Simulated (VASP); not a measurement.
# Ni(111) over its thickness, part 6 of 8

Aim: follow surface energy, work function and relaxation of Ni(111) with the number of layers.

VASP 6.6.1, plane waves and PAW; the level of theory is named at each step.

Still holding for the runs below: The magnetic state follows from one typed start and may not be the lowest.

So far. Step 14 (Surface relaxation, layers 9): The run ended after 13 ionic steps, 0.005 eV below its first step, once the forces on the free atoms met EDIFFG = -0.01. Step 15 (The vacuum level, layers 9): The vacuum level lies 5.04 eV above the Fermi level at the upper face; both faces agree, as the slab has next to no dipole.

## Step 16: Relaxing the slab, layers 10

Level of this step: PBE, spin-polarised from a ferromagnetic start; plane waves and PAW (Ni) (VASP).

System of this step: Ni(111). The cell holds 10 atoms: 10 Ni. Its edges and angles: a = 2.486 Å, b = 2.486 Å, c = 33.270 Å, α = 90.0°, β = 90.0°, γ = 60.0°. It derives from Ni. 10 layers of fcc Ni, cut at this functional's lattice. Vacuum lies along c.

File INCAR:

```
SYSTEM = Ni
PREC = Normal
ENCUT = 320
EDIFF = 1E-06
NELM = 120
ISMEAR = 1
SIGMA = 0.15
LREAL = .FALSE.
ALGO = Fast
GGA = PE
NBANDS = 73
ISPIN = 2
MAGMOM = 1 1 1 1 1 1 1 1 1 1
LASPH = .TRUE.
LMAXMIX = 4
LORBIT = 11
LWAVE = .FALSE.
LCHARG = .FALSE.
KPAR = 4
IBRION = 2
NSW = 50
ISIF = 2
EDIFFG = -0.01
POTIM = 0.4
MAXMIX = 40
```

File POSCAR:

```
Ni
1.0
    2.4861695742      0.0000000000      0.0000000000
    1.2430847871      2.1530860094      0.0000000000
    0.0000000000      0.0000000000     33.2695406125
Ni
10
Direct
    0.0000000000      0.0000000000      0.2254314300
    0.3333333300      0.3333333300      0.2864466700
    0.6666666700      0.6666666700      0.3474619000
    0.0000000000      0.0000000000      0.4084771400
    0.3333333300      0.3333333300      0.4694923800
    0.6666666700      0.6666666700      0.5305076200
    0.0000000000      0.0000000000      0.5915228600
    0.3333333300      0.3333333300      0.6525381000
    0.6666666700      0.6666666700      0.7135533300
    0.0000000000      0.0000000000      0.7745685700
```

File KPOINTS:

```
Automatic mesh
0
Gamma
15 15 1
0 0 0
```

The projector-augmented-wave data sets are Ni (PBE family, release 64).

Command:

```bash
$ mpirun -np 4 vasp_std
```

The log of the run:

```text
[banner, memory and clock lines left out]
running    4 mpi-ranks, on    1 nodes
[...]
LDA part: xc-table for (Slater+PW92), standard interpolation
 POSCAR, INCAR and KPOINTS ok, starting setup
[...]
entering main loop
       N       E                     dE             d eps       ncg     rms          rms(c)
DAV:   1     0.648335353906E+03    0.64834E+03   -0.33113E+04  7996   0.126E+03
DAV:   2     0.683963571519E+00   -0.64765E+03   -0.60646E+03  7884   0.304E+02
DAV:   3    -0.618936161520E+02   -0.62578E+02   -0.56202E+02  8340   0.121E+02
DAV:   4    -0.633496645889E+02   -0.14560E+01   -0.14503E+01  8684   0.219E+01
[...]
RMM:  54    -0.535212333589E+02   -0.48528E-05   -0.10041E-07  4264   0.189E-03    0.125E-03
RMM:  55    -0.535212348379E+02   -0.14790E-05   -0.56050E-08  3913   0.145E-03    0.175E-03
RMM:  56    -0.535212349425E+02   -0.10462E-06   -0.15647E-08  2881   0.890E-04
   1 F= -.53521235E+02 E0= -.53519470E+02  d E =-.535212E+02  mag=     6.5257
[... from here on, the cycles between the ionic steps are left out ...]
   2 F= -.53523742E+02 E0= -.53522009E+02  d E =-.250742E-02  mag=     6.5252
   3 F= -.53524931E+02 E0= -.53523245E+02  d E =-.369633E-02  mag=     6.5246
   4 F= -.53524944E+02 E0= -.53523264E+02  d E =-.370950E-02  mag=     6.5246
   5 F= -.53525261E+02 E0= -.53523614E+02  d E =-.316797E-03  mag=     6.5240
   6 F= -.53525443E+02 E0= -.53523850E+02  d E =-.498698E-03  mag=     6.5232
   7 F= -.53525442E+02 E0= -.53523846E+02  d E =-.497980E-03  mag=     6.5232
   8 F= -.53525443E+02 E0= -.53523849E+02  d E =-.499030E-03  mag=     6.5232
   9 F= -.53525523E+02 E0= -.53523933E+02  d E =-.797410E-04  mag=     6.5229
 trial-energy change:   -0.000080  1 .order   -0.000078   -0.000105   -0.000052
 step:   3.2461(harm=  3.2461)  dis= 0.00325  next Energy=   -53.525547 (dE=-0.104E-03)
 reached required accuracy - stopping structural energy minimisation
```

The job ended after 9.7 min (4 MPI ranks of Intel Xeon Platinum 8488C (Sapphire Rapids), shared host; peak memory 1.4 GiB; 39 min of CPU time).

OUTCAR, selected parts (step 16):

```text
  Total       -1.3657777     -1.3657777     -0.2709751      0.0000000      0.0000000      0.0000000
  in kB      -12.2871641    -12.2871641     -2.4378170      0.0000000      0.0000000      0.0000000
  external PRESSURE =      -9.0040484 kB  Pullay stress =       0.0000000 kB

 POSITION                                       TOTAL-FORCE (eV/Angst)
 -----------------------------------------------------------------------------------
      1.24308      2.15309      7.51810        -0.000000      0.000000      0.003055
      1.24308      0.71770      9.52106        -0.000000     -0.000000      0.002161
      2.48617      1.43539     11.55065         0.000000      0.000000      0.005478
      0.00000      0.00000     13.58628         0.000000      0.000000     -0.008717
      1.24308      0.71770     15.61832        -0.000000      0.000000     -0.009205
      2.48617      1.43539     17.65122         0.000000      0.000000      0.009205
      0.00000      0.00000     19.68326        -0.000000     -0.000000      0.008717
      1.24308      0.71770     21.71889        -0.000000     -0.000000     -0.005478
      2.48617      1.43539     23.74848         0.000000      0.000000     -0.002161
      2.48617      0.00000     25.75144         0.000000     -0.000000     -0.003055
 -----------------------------------------------------------------------------------
    total drift:                                0.000000      0.000000      0.000000

  FREE ENERGIE OF THE ION-ELECTRON SYSTEM (eV)
  ---------------------------------------------------
  free  energy   TOTEN  =       -53.5255232177 eV

  energy  without entropy=      -53.5207512639  energy(sigma->0) =      -53.52393257

 magnetization (x)
# of ion       s       p       d       tot
------------------------------------------
    1       -0.006  -0.024   0.721   0.692
    2       -0.006  -0.026   0.722   0.690
    3       -0.007  -0.026   0.686   0.653
    4       -0.006  -0.025   0.678   0.646
    5       -0.007  -0.024   0.679   0.648
    6       -0.007  -0.024   0.679   0.648
    7       -0.006  -0.025   0.678   0.646
    8       -0.007  -0.026   0.686   0.653
    9       -0.006  -0.026   0.722   0.690
   10       -0.006  -0.024   0.721   0.692
--------------------------------------------------
tot         -0.064  -0.251   6.972   6.657

[... 1 part as in an earlier step ...]

[... 3 further parts left out ...]
[key lines of the parts left out:]
E-fermi :   3.8221
```

Spin moment in the PAW sphere by atom:

```
atom  spin moment in the PAW sphere (μB)
 Ni1                               0.692
 Ni2                               0.690
 Ni3                               0.653
 Ni4                               0.646
 Ni5                               0.648
 Ni6                               0.648
 Ni7                               0.646
 Ni8                               0.653
 Ni9                               0.690
Ni10                               0.692
```

The run ended after 9 ionic steps, 0.004 eV below its first step, once the forces on the free atoms met EDIFFG = -0.01.

## Step 17: The vacuum level, layers 10

INCAR: that of step 16 with these lines changed.

```diff
@@ -19,7 +19,6 @@
 KPAR = 4
-IBRION = 2
-NSW = 50
-ISIF = 2
-EDIFFG = -0.01
-POTIM = 0.4
-MAXMIX = 40
+IDIPOL = 3
+LDIPOL = .TRUE.
+DIPOL = 0.5 0.5 0.5
+LVHAR = .TRUE.
+LVACPOTAV = .TRUE.
```

File POSCAR:

```
Ni
1.0
    2.4861695742      0.0000000000      0.0000000000
    1.2430847871      2.1530860094      0.0000000000
    0.0000000000      0.0000000000     33.2695406125
Ni
10
Direct
    0.0000000000      0.0000000000      0.2259755009
    0.3333333300      0.3333333300      0.2861793901
    0.6666666700      0.6666666700      0.3471838912
    0.0000000000      0.0000000000      0.4083698079
    0.3333333300      0.3333333300      0.4694479162
    0.6666666700      0.6666666700      0.5305520838
    0.0000000000      0.0000000000      0.5916301921
    0.3333333300      0.3333333300      0.6528161088
    0.6666666700      0.6666666700      0.7138206099
    0.0000000000      0.0000000000      0.7740244991
```

KPOINTS is that of step 16.

Command:

```bash
$ mpirun -np 4 vasp_std
```

The log of the run:

```text
[... set-up lines as in an earlier step ...]
 entering main loop
       N       E                     dE             d eps       ncg     rms          rms(c)
DAV:   1     0.648643569866E+03    0.64864E+03   -0.33117E+04  7996   0.126E+03
DAV:   2     0.807177401857E+00   -0.64784E+03   -0.60668E+03  7892   0.304E+02
DAV:   3    -0.618843144392E+02   -0.62691E+02   -0.56325E+02  8334   0.121E+02
DAV:   4    -0.633464667510E+02   -0.14622E+01   -0.14564E+01  8700   0.219E+01
[...]
RMM:  50    -0.535255221974E+02   -0.23507E-05   -0.53031E-08  5433   0.150E-03    0.173E-03
RMM:  51    -0.535255236341E+02   -0.14367E-05   -0.36293E-08  5069   0.124E-03    0.943E-04
RMM:  52    -0.535255242688E+02   -0.63469E-06   -0.19354E-08  4565   0.983E-04
 [... a notice as in an earlier step ...]

   1 F= -.53525524E+02 E0= -.53523936E+02  d E =-.476561E-02  mag=     6.5230
```

Elapsed: 5 min, on 4 MPI ranks; peak memory 1.4 GiB.

From OUTCAR (step 17):

```text
  Total       -1.3725807     -1.3725807     -0.2771778     -0.0000000      0.0000000      0.0000000
  in kB      -12.3483669    -12.3483669     -2.4936191     -0.0000000      0.0000000      0.0000000
  external PRESSURE =      -9.0634510 kB  Pullay stress =       0.0000000 kB

 POSITION                                       TOTAL-FORCE (eV/Angst)
 -----------------------------------------------------------------------------------
      0.00000      0.00000      7.51810        -0.000000      0.000000      0.002866
      1.24308      0.71770      9.52106        -0.000000     -0.000000      0.001949
      2.48617      1.43539     11.55065         0.000000     -0.000000      0.005666
      0.00000      0.00000     13.58628         0.000000      0.000000     -0.008707
      1.24308      0.71770     15.61832         0.000000      0.000000     -0.009243
      2.48617      1.43539     17.65122         0.000000      0.000000      0.009243
      0.00000      0.00000     19.68326         0.000000     -0.000000      0.008707
      1.24308      0.71770     21.71889        -0.000000      0.000000     -0.005666
      2.48617      1.43539     23.74848         0.000000      0.000000     -0.001949
      0.00000      0.00000     25.75144        -0.000000     -0.000000     -0.002866
 -----------------------------------------------------------------------------------
    total drift:                                0.000000      0.000000     -0.000000

  FREE ENERGIE OF THE ION-ELECTRON SYSTEM (eV)
  ---------------------------------------------------
  free  energy   TOTEN  =       -53.5255242688 eV

  energy  without entropy=      -53.5207586593  energy(sigma->0) =      -53.52393573

[... 3 parts as in an earlier step ...]

[... 1 further part left out ...]
[key lines of the parts left out:]
E-fermi :   3.8226
```

The vacuum level lies 5.04 eV above the Fermi level at the upper face; both faces agree, as the slab has next to no dipole.

The program found no field-free point at its default tolerance, and its printed vacuum level lies off the flat part of the planar average, by -0.01 eV at the upper face; the levels here are read from the flat part.

## Step 18: Relaxing the slab, layers 11

System of this step: Ni(111). The cell holds 11 atoms: 11 Ni. Cell: a = 2.486 Å, b = 2.486 Å, c = 35.299 Å, α = 90.0°, β = 90.0°, γ = 60.0°. It derives from Ni. 11 layers of fcc Ni, cut at this functional's lattice. Vacuum lies along c.

File INCAR:

```
SYSTEM = Ni
PREC = Normal
ENCUT = 320
EDIFF = 1E-06
NELM = 120
ISMEAR = 1
SIGMA = 0.15
LREAL = .FALSE.
ALGO = Fast
GGA = PE
NBANDS = 80
ISPIN = 2
MAGMOM = 1 1 1 1 1 1 1 1 1 1 1
LASPH = .TRUE.
LMAXMIX = 4
LORBIT = 11
LWAVE = .FALSE.
LCHARG = .FALSE.
KPAR = 4
IBRION = 2
NSW = 50
ISIF = 2
EDIFFG = -0.01
POTIM = 0.4
MAXMIX = 40
```

File POSCAR:

```
Ni
1.0
    2.4861695742      0.0000000000      0.0000000000
    1.2430847871      2.1530860094      0.0000000000
    0.0000000000      0.0000000000     35.2994895694
Ni
11
Direct
    0.6666666700      0.6666666700      0.2124676600
    0.0000000000      0.0000000000      0.2699741300
    0.3333333300      0.3333333300      0.3274806000
    0.6666666700      0.6666666700      0.3849870600
    0.0000000000      0.0000000000      0.4424935300
    0.3333333300      0.3333333300      0.5000000000
    0.6666666700      0.6666666700      0.5575064700
    0.0000000000      0.0000000000      0.6150129400
    0.3333333300      0.3333333300      0.6725194000
    0.6666666700      0.6666666700      0.7300258700
    0.0000000000      0.0000000000      0.7875323400
```

KPOINTS is that of step 17.

Command:

```bash
$ mpirun -np 4 vasp_std
```

The log of the run:

```text
[banner, memory and clock lines left out]
running    4 mpi-ranks, on    1 nodes
[...]
LDA part: xc-table for (Slater+PW92), standard interpolation
 POSCAR, INCAR and KPOINTS ok, starting setup
[...]
entering main loop
       N       E                     dE             d eps       ncg     rms          rms(c)
DAV:   1     0.719634768548E+03    0.71963E+03   -0.35993E+04  8792   0.128E+03
DAV:   2     0.307778171038E+01   -0.71656E+03   -0.66974E+03  8640   0.307E+02
DAV:   3    -0.681000785720E+02   -0.71178E+02   -0.63224E+02  9128   0.123E+02
DAV:   4    -0.698389070377E+02   -0.17388E+01   -0.17309E+01  9504   0.230E+01
[...]
RMM:  60    -0.590024980274E+02   -0.14935E-05   -0.29563E-08  3768   0.930E-04    0.233E-03
RMM:  61    -0.590024991508E+02   -0.11234E-05   -0.19787E-08  3566   0.830E-04    0.109E-03
RMM:  62    -0.590025000809E+02   -0.93007E-06   -0.14622E-08  3414   0.797E-04
   1 F= -.59002500E+02 E0= -.58999932E+02  d E =-.590025E+02  mag=     7.3463
[... from here on, the cycles between the ionic steps are left out ...]
   2 F= -.59005062E+02 E0= -.59002576E+02  d E =-.256168E-02  mag=     7.3472
   3 F= -.59006342E+02 E0= -.59003969E+02  d E =-.384169E-02  mag=     7.3476
   4 F= -.59006355E+02 E0= -.59003993E+02  d E =-.385481E-02  mag=     7.3480
   5 F= -.59006702E+02 E0= -.59004359E+02  d E =-.347343E-03  mag=     7.3473
   6 F= -.59006883E+02 E0= -.59004561E+02  d E =-.527736E-03  mag=     7.3463
   7 F= -.59006891E+02 E0= -.59004573E+02  d E =-.536560E-03  mag=     7.3462
   8 F= -.59006989E+02 E0= -.59004674E+02  d E =-.973300E-04  mag=     7.3460
   9 F= -.59007027E+02 E0= -.59004715E+02  d E =-.135497E-03  mag=     7.3458
  10 F= -.59007034E+02 E0= -.59004728E+02  d E =-.142303E-03  mag=     7.3454
  11 F= -.59007041E+02 E0= -.59004731E+02  d E =-.149120E-03  mag=     7.3457
  12 F= -.59007042E+02 E0= -.59004734E+02  d E =-.151038E-03  mag=     7.3456
  13 F= -.59007043E+02 E0= -.59004734E+02  d E =-.151538E-03  mag=     7.3457
  14 F= -.59007076E+02 E0= -.59004771E+02  d E =-.330045E-04  mag=     7.3450
 trial-energy change:   -0.000033  1 .order   -0.000036   -0.000064   -0.000008
 step:   2.3652(harm=  2.3652)  dis= 0.00158  next Energy=   -59.007079 (dE=-0.365E-04)
 reached required accuracy - stopping structural energy minimisation
```

The job ended after 15 min (4 MPI ranks; peak memory 1.5 GiB).

From OUTCAR (step 18):

```text
  Total       -1.2771537     -1.2771537     -0.0619855      0.0000000      0.0000000      0.0000000
  in kB      -10.8291205    -10.8291205     -0.5255820      0.0000000      0.0000000      0.0000000
  external PRESSURE =      -7.3946076 kB  Pullay stress =       0.0000000 kB

 POSITION                                       TOTAL-FORCE (eV/Angst)
 -----------------------------------------------------------------------------------
      2.48617      1.43539      7.52122         0.000000      0.000000      0.004637
      0.00000      0.00000      9.52282        -0.000000      0.000000      0.001983
      1.24308      0.71770     11.55100         0.000000      0.000000      0.000491
      2.48617      1.43539     13.58466         0.000000     -0.000000      0.004237
      2.48617      0.00000     15.61726        -0.000000     -0.000000      0.001400
      1.24308      0.71770     17.64974        -0.000000      0.000000      0.000000
      2.48617      1.43539     19.68223        -0.000000      0.000000     -0.001400
      2.48617      0.00000     21.71483        -0.000000     -0.000000     -0.004237
      1.24308      0.71770     23.74849        -0.000000      0.000000     -0.000491
      2.48617      1.43539     25.77667         0.000000     -0.000000     -0.001983
      1.24308      2.15309     27.77827        -0.000000      0.000000     -0.004637
 -----------------------------------------------------------------------------------
    total drift:                                0.000000      0.000000     -0.000004

  FREE ENERGIE OF THE ION-ELECTRON SYSTEM (eV)
  ---------------------------------------------------
  free  energy   TOTEN  =       -59.0070759938 eV

  energy  without entropy=      -59.0001602398  energy(sigma->0) =      -59.00477074

 magnetization (x)
# of ion       s       p       d       tot
------------------------------------------
    1       -0.004  -0.022   0.739   0.713
    2       -0.006  -0.026   0.739   0.707
    3       -0.006  -0.026   0.698   0.666
    4       -0.006  -0.025   0.691   0.660
    5       -0.006  -0.024   0.693   0.663
    6       -0.006  -0.024   0.696   0.666
    7       -0.006  -0.024   0.693   0.663
    8       -0.006  -0.025   0.691   0.660
    9       -0.006  -0.026   0.698   0.666
   10       -0.006  -0.026   0.739   0.707
   11       -0.004  -0.022   0.739   0.713
--------------------------------------------------
tot         -0.063  -0.269   7.816   7.484

[... 1 part as in an earlier step ...]

[... 3 further parts left out ...]
[key lines of the parts left out:]
E-fermi :   4.1385
```

The run ended after 14 ionic steps, 0.005 eV below its first step, once the forces on the free atoms met EDIFFG = -0.01.

(Continued in part 7 of 8.)

[Lines on the potential files, build, host, timing and source positions are cut from VASP's logs without a mark.]

[Logs are printed without paths, hosts, clocks, repeated set-up lines and the standing remarks that a program may print on its own settings, such as how far it seeks lower states.]

[Hosts, paths, dates, database ids (printed as entryN), source tags and the programs' standing remarks are cut or masked in the printed files.]

[Runs that stopped without an error message from VASP are left out.]

[In band tables of VASP the shares of atoms and orbitals are scaled to a sum of 1 inside the atoms' spheres.]
